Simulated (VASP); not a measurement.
Data:

```
SnO
1.0
    3.84098     0.00000     0.00000
    0.00000     3.84098     0.00000
    0.00000     0.00000     4.72151
Sn O
2 2
Cartesian
  1.92049   0.00000   3.56244
  0.00000   1.92049   1.15907
  1.92049   1.92049   0.00000
  0.00000   0.00000   0.00000
```

Computed with PBE GGA with D4 dispersion, VASP's PBE PAW potentials (set 64) (plane waves; VASP). Settings: 520 eV cut-off, 7×7×5 Γ-centred mesh, tetrahedra with Blöchl corrections, potentials Sn_d O.

The cores are frozen, which limits the accuracy of field gradients.

Give the principal components of the electric field gradient (V/Å²) and the asymmetry η at each nucleus.

| atom | Vxx | Vyy | Vzz | η |
|---|---|---|---|---|
| Sn1 | 79.7 | 79.7 | -159.4 | 0.00 |
| Sn2 | 79.7 | 79.7 | -159.4 | 0.00 |
| O3 | -0.1 | -0.1 | 0.1 | - |
| O4 | -0.1 | -0.1 | 0.1 | - |

The compound is SnO in the litharge structure. It was relaxed first.
